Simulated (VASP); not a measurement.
# Cd4Hg2P5 (a cell with a defect) in VASP: notebook

One crystal, Cd4Hg2P5 (a cell with a defect), is run at these levels: LDA; tasks: single point.

All numbers are computed with VASP 6.6.1; they aren't measurements. Logs are shortened: lines on timing, memory, paths and dates and some standing lists are left out, and cuts for length are marked.

**1. Starting point**

The cell holds a defect, 11 atoms: a = 5.957 Å, b = 5.979 Å, c = 7.222 Å, α = 83.06°, β = 83.78°, γ = 96.88°.

The cell was built by a generator and needn't be a form met in nature.

**2. Single point, LDA**

INCAR reads:

```
PREC = Accurate
ENCUT = 520
EDIFF = 1E-7
ISMEAR = -1
SIGMA = 0.1
LREAL = False
LASPH = True
NELM = 60
ALGO = Normal
ISIF = 2
LWAVE = False
LCHARG = True
LELF = True
LVHAR = True
NBANDS = 60
```

KPOINTS reads:

```
regular mesh
0
Gamma
  3 3 2
```

POSCAR reads:

```
Cd4Hg2P5
1.0
    3.9506190000      4.4579820000      0.0128220000
    3.9678130000     -4.4731660000     -0.0230220000
    1.2380830000     -0.0307980000     -7.1148870000
Cd P Hg
4 5 2
Direct
    0.1624846513      0.8421254014      0.0115896383
    0.8648058039      0.1336201970      0.5051751821
    0.6766069302      0.3699140003      0.9408983296
    0.3591727207      0.6292050413      0.4315191168
    0.1834102507      0.0991283553      0.6735180128
    0.0808560669      0.1838596143      0.1858340014
    0.0286333685      0.4481640517      0.9541802286
    0.3848686736      0.3473890565      0.2455907164
    0.3286703514      0.4197693792      0.7539254356
    0.5895543801      0.8605853506      0.9487526464
    0.8490428632      0.6212699500      0.4554251601
```

Potentials or basis: VASP PAW LDA potentials, release 64 (Cd, P, Hg).

Started as:

```sh
> cat potpaw_LDA.64/Cd/POTCAR potpaw_LDA.64/P/POTCAR potpaw_LDA.64/Hg/POTCAR > POTCAR
> mpirun -np 1 vasp_std > vasp.out
```

OUTCAR:

```text
PREC = Accurate
   ENCUT = 520
   EDIFF = 1E-7
   ISMEAR = -1
   LREAL = False
   LASPH = True
   NELM = 60
   ISIF = 2

 ion  position               nearest neighbor table
   1  0.162  0.842  0.012-   7 2.49  10 2.52   6 2.59   5 2.71  10 3.50   4 3.52  11 3.55
   2  0.865  0.134  0.505-   5 2.38   6 2.48  11 2.91  11 3.12  10 3.55   3 3.72
   3  0.677  0.370  0.941-   7 2.11   9 2.62   8 2.63  10 3.02  10 3.05   6 3.35  11 3.63   2 3.72

   4  0.359  0.629  0.432-   8 2.29   9 2.48  11 2.95  11 3.02   1 3.52  10 3.65
   5  0.183  0.099  0.674-   9 2.18   2 2.38   1 2.71
   6  0.081  0.184  0.186-   8 2.07   7 2.23   2 2.48   1 2.59   3 3.35
   7  0.029  0.448  0.954-   3 2.11   9 2.21   6 2.23   1 2.49
   8  0.385  0.347  0.246-   6 2.07   4 2.29   3 2.63
   9  0.329  0.420  0.754-   5 2.18   7 2.21   4 2.48   3 2.62
  10  0.590  0.861  0.949-   1 2.52   3 3.02   3 3.05   1 3.50   2 3.55   4 3.65
  11  0.849  0.621  0.455-   2 2.91   4 2.95   4 3.02   2 3.12   1 3.55   3 3.63

  LATTYP: Found a triclinic cell.
 ALAT       =     7.9184531275
 B/A-ratio  =     0.7522436751
 C/A-ratio  =     1.2523267663
 COS(alpha) =     0.0067108198
 COS(beta)  =     0.5267703397
 COS(gamma) =     0.6617935397

  Lattice vectors:

 A1 = (  -7.9184320000,   0.0151840000,   0.0102000000)
 A2 = (  -3.9506190000,  -4.4579820000,  -0.0128220000)
 A3 = (  -5.2058960000,   4.5039640000,   7.1379090000)

Analysis of symmetry for initial positions (statically):
=====================================================================
 Subroutine PRICEL returns:
 Original cell was already a primitive cell.

 Routine SETGRP: Setting up the symmetry group for a
 triclinic supercell.

 Subroutine GETGRP returns: Found  1 space group operations
 (whereof  1 operations were pure point group operations)
 out of a pool of  2 trial point group operations.

The static configuration has the point symmetry C_1 .

Analysis of symmetry for dynamics (positions and initial velocities):
=====================================================================
 Subroutine PRICEL returns:
 Original cell was already a primitive cell.

 Routine SETGRP: Setting up the symmetry group for a
 triclinic supercell.

 Subroutine GETGRP returns: Found  1 space group operations
 (whereof  1 operations were pure point group operations)
 out of a pool of  2 trial point group operations.

The dynamic configuration has the point symmetry C_1 .

 Subroutine INISYM returns: Found  1 space group operations
 (whereof  1 operations are pure point group operations),
 and found     1 'primitive' translations

----------------------------------------------------------------------------------------

                                     Primitive cell

  volume of cell :     251.5235

  direct lattice vectors                    reciprocal lattice vectors
     3.950619000  4.457982000  0.012822000     0.126530371  0.112124863  0.021532581
     3.967813000 -4.473166000 -0.023022000     0.126102107 -0.111814930  0.022427419
     1.238083000 -0.030798000 -7.114887000    -0.000180010  0.000563870 -0.140584135

  length of vectors
     5.956606282  5.979404994  7.221870606     0.170427614  0.170021496  0.140585381

  position of ions in fractional coordinates (direct lattice)
     0.162484651  0.842125401  0.011589638
     0.864805804  0.133620197  0.505175182
     0.676606930  0.369914000  0.940898330
     0.359172721  0.629205041  0.431519117
     0.183410251  0.099128355  0.673518013
     0.080856067  0.183859614  0.185834001
     0.028633369  0.448164052  0.954180229
     0.384868674  0.347389056  0.245590716
     0.328670351  0.419769379  0.753925436
     0.589554380  0.860585351  0.948752646
     0.849042863  0.621269950  0.455425160

  ion indices of the primitive-cell ions
   primitive index   ion index
                 1           1
                 2           2
                 3           3
                 4           4
                 5           5
                 6           6
                 7           7
                 8           8
                 9           9
                10          10
                11          11

----------------------------------------------------------------------------------------

 KPOINTS: regular mesh

Automatic generation of k-mesh.
 Grid dimensions read from file:
 generate k-points for:    3    3    2

 Generating k-lattice:

  Cartesian coordinates                     Fractional coordinates (reciprocal lattice)
     0.042176790  0.037374954  0.007177527     0.333333333  0.000000000  0.000000000
     0.042034036 -0.037271643  0.007475806    -0.000000000  0.333333333 -0.000000000
    -0.000090005  0.000281935 -0.070292067     0.000000000 -0.000000000  0.500000000

  Length of vectors
     0.056809205  0.056673832  0.070292690

  Shift w.r.t. Gamma in fractional coordinates (k-lattice)
     0.000000000  0.000000000  0.000000000

 Subroutine IBZKPT returns following result:
 ===========================================

 Found     10 irreducible k-points:

 Following reciprocal coordinates:
            Coordinates               Weight
  0.000000  0.000000  0.000000      1.000000
  0.333333  0.000000  0.000000      2.000000
  0.000000  0.333333 -0.000000      2.000000
  0.333333  0.333333  0.000000      2.000000
 -0.333333  0.333333 -0.000000      2.000000
 -0.000000  0.000000  0.500000      1.000000
  0.333333 -0.000000  0.500000      2.000000
 -0.000000  0.333333  0.500000      2.000000
  0.333333  0.333333  0.500000      2.000000
 -0.333333  0.333333  0.500000      2.000000
   k-points           NKPTS =     10   k-points in BZ     NKDIM =     10   number of bands    NBANDS=     60
   number of dos      NEDOS =    301   number of ions     NIONS =     11
   total plane-waves  NPLWV = 124416
   dimension x,y,z NGX =    48 NGY =   48 NGZ =   54
   dimension x,y,z NGXF=    96 NGYF=   96 NGZF=  108
   ions per type =               4   5   2
   NGX,Y,Z   is equivalent  to a cutoff of  13.40, 13.35, 12.43 a.u.
   NGXF,Y,Z  is equivalent  to a cutoff of  26.79, 26.69, 24.86 a.u.
 SYSTEM =  unknown system
   PREC   = accura    normal or accurate (medium, high low for compatibility)
   ISTART =      0    job   : 0-new  1-cont  2-samecut
   ICHARG =      2    charge: 1-file 2-atom 10-const
   ISPIN  =      1    spin polarized calculation?
   LNONCOLLINEAR =      F non collinear calculations
   LSORBIT =      F    spin-orbit coupling
   LASPH  =      T    aspherical Exc in radial PAW
   ENCUT  =  520.0 eV  38.22 Ry    6.18 a.u.  11.08 11.12 13.43*2*pi/ulx,y,z
   NELM   =     60;   NELMIN=  2; NELMDL= -5     # of ELM steps
   EDIFF  = 0.1E-06   stopping-criterion for ELM
   LREAL  =      F    real-space projection
   EDIFFG = 0.1E-05   stopping-criterion for IOM
   NSW    =      0    number of steps for IOM
   IBRION =     -1    ionic relax: 0-MD 1-quasi-New 2-CG
   NFREE  =      0    steps in history (QN), initial steepest desc. (CG)
   ISIF   =      2    stress and relaxation
   ISYM   =      2    0-nonsym 1-usesym 2-fastsym
   POTIM  = 0.5000    time-step for ionic-motion
   TEBEG  =    0.0;   TEEND  =   0.0 temperature during run
   PSTRESS=    0.0 pullay stress
   NELECT =      97.0000    total number of electrons
   NUPDOWN=      -1.0000    fix difference up-down
   EMIN   =  10.00;   EMAX   =-10.00  energy-range for DOS
   EFERMI =   0.00;   METHOD = LEGACY
   ISMEAR =    -1;   SIGMA  =   0.10  broadening in eV -4-tet -1-fermi 0-gaus
   EFERMI_NEDOS =   21; number of points for ismear=-14 and -15
   IALGO  =     38    algorithm
   IMIX   =      4    mixing-type and parameters
     AMIX     =   0.40;   BMIX     =  1.00
     AMIX_MAG =   1.60;   BMIX_MAG =  1.00
  volume/ion in A,a.u.               =      22.87       154.31
  Fermi-wavevector in a.u.,A,eV,Ry     =   1.191624  2.251843 19.319832  1.419968
  Thomas-Fermi vector in A             =   2.327681
   LORBIT       =      0    0 simple, 1 ext, 2 COOP (PROOUT), +10 PAW based schemes
   GGA     = CA    functional components
   LHFCALC =     F    Hartree Fock is set to
   AEXX    =    0.0000 exact exchange contribution
   IVDW    =     0    specifies the selected vdW correction
   LEPSILON=     F    determine dielectric tensor
   LRPA    =     F    only Hartree local field effects (RPA)
 non-spin polarized calculation
  energy-cutoff  :      520.00
  volume of cell :      251.52
 maximum number of plane-waves:      6792
 NGX is ok and might be reduce to    48
   NGX = 23   NGY = 23   NGZ = 27

 number of electron      96.9999994 magnetization

 Free energy of the ion-electron system (eV)
  ---------------------------------------------------
  ext. energy  EPLUGINS =         0.00000000
  ---------------------------------------------------
  free energy    TOTEN  =       -34.10337063 eV

  energy without entropy =      -33.96581419  energy(sigma->0) =      -34.03459241

 E-fermi :   3.3234     XC(G=0): -10.2002

 val. band max:        3.2321523912   @ k =   0.3333   0.0000   0.0000
 cond. band min:       3.3539067262   @ k =   0.0000   0.3333  -0.0000
 fundamental gap:      0.1217543350
 Fermi energy:         3.3234281432

 k-point     1 :       0.0000    0.0000    0.0000
  band No.  band energies     occupation
      1     -10.9190      2.00000
      2      -9.1635      2.00000
      3      -8.3072      2.00000
      4      -6.8903      2.00000
      5      -6.5888      2.00000
      6      -6.4203      2.00000
[... 52 lines left out ...]
     59       6.9974      0.00000
     60       7.8503      0.00000

 k-point     2 :       0.3333    0.0000    0.0000
  band No.  band energies     occupation
      1     -10.7875      2.00000
      2      -9.1677      2.00000
      3      -8.4791      2.00000
      4      -7.0173      2.00000
      5      -6.7608      2.00000
      6      -6.2727      2.00000
[... 501 lines left out ...]
      4      -7.0105      2.00000
      5      -6.8414      2.00000
      6      -6.3124      2.00000
[... 52 lines left out ...]
     59       7.5401      0.00000
     60       7.8749      0.00000

------------------------ aborting loop because EDIFF is reached ----------------------------------------

  FORCE on cell =-STRESS in cart. coord.  units (eV):
  Direction    XX          YY          ZZ          XY          YZ          ZX
  --------------------------------------------------------------------------------------
  -------------------------------------------------------------------------------------
  Total        7.7348451      4.5718268      4.5105857      6.7330614      0.6550185     -4.2417468
  in kB       49.2701220     29.1220397     28.7319403     42.8888686      4.1723966    -27.0194660
  external PRESSURE =      35.7080340 kB  Pullay stress =       0.0000000 kB

 VOLUME and BASIS-vectors are now :
 -----------------------------------------------------------------------------
  energy-cutoff  :      520.00
  volume of cell :      251.52
      direct lattice vectors                 reciprocal lattice vectors
     3.950619000  4.457982000  0.012822000     0.126530371  0.112124863  0.021532581
     3.967813000 -4.473166000 -0.023022000     0.126102107 -0.111814930  0.022427419
     1.238083000 -0.030798000 -7.114887000    -0.000180010  0.000563870 -0.140584135

 POSITION                                       TOTAL-FORCE (eV/Angst)
 -----------------------------------------------------------------------------------
      3.99766     -3.04297     -0.09976        -0.894835     -1.817566     -0.201417
      4.57215      3.24202     -3.58625        -0.851084     -0.970428      0.007082
      5.30568      1.33264     -6.69423        -4.430443     -3.327425      0.288616
      4.44978     -1.22664     -3.08009         1.085372     -1.650063     -0.830536
      1.95178      0.35348     -4.79194         0.455195      1.540489     -0.690389
      1.27903     -0.46770     -1.32538        -0.584092     -0.488163      0.810631
      3.07271     -1.90645     -6.79883         3.929578      3.091385     -0.555306
      3.20291      0.15425     -1.75041         0.291905      2.422574      0.906457
      3.89744     -0.43571     -5.36954        -0.683047     -0.037164     -0.104389
      6.91838     -1.25054     -6.76252         1.466877      1.261104      0.398948
      6.38318      0.99195     -3.24372         0.214574     -0.024744     -0.029697
 -----------------------------------------------------------------------------------
    total drift:                                0.000635      0.000424     -0.000442

  FREE ENERGIE OF THE ION-ELECTRON SYSTEM (eV)
  ---------------------------------------------------
  free  energy   TOTEN  =       -34.1033706289 eV

  energy  without entropy=      -33.9658141859  energy(sigma->0) =      -34.03459241
```

Wall time 2.5 min (1 thread of Intel Xeon 6975P-C (Granite Rapids), shared host); peak memory 0.33 GiB.

Results:

```
Free energy            : -34.1034 eV
Pressure               : 3.6 GPa
Largest force          : 5.548 eV/Å
Band gap on the k mesh : none (metal or under the smearing width)
```

Forces on the atoms (eV/Å):
```
Cd  -0.895 -1.818 -0.201
Cd  -0.851 -0.970  0.007
Cd  -4.430 -3.327  0.289
Cd   1.085 -1.650 -0.831
P    0.455  1.540 -0.690
P   -0.584 -0.488  0.811
P    3.930  3.091 -0.555
P    0.292  2.423  0.906
P   -0.683 -0.037 -0.104
Hg   1.467  1.261  0.399
Hg   0.215 -0.025 -0.030
```

Stress tensor (GPa, compression positive):
```
 4.93  4.29 -2.70
 4.29  2.91  0.42
-2.70  0.42  2.87
```

Caveat: the k mesh is coarse (spacing up to 0.44 Å⁻¹), so the values aren't converged. The run has no spin-orbit coupling, so splittings on Hg are missing.

(Continued in part 2 of 3.)
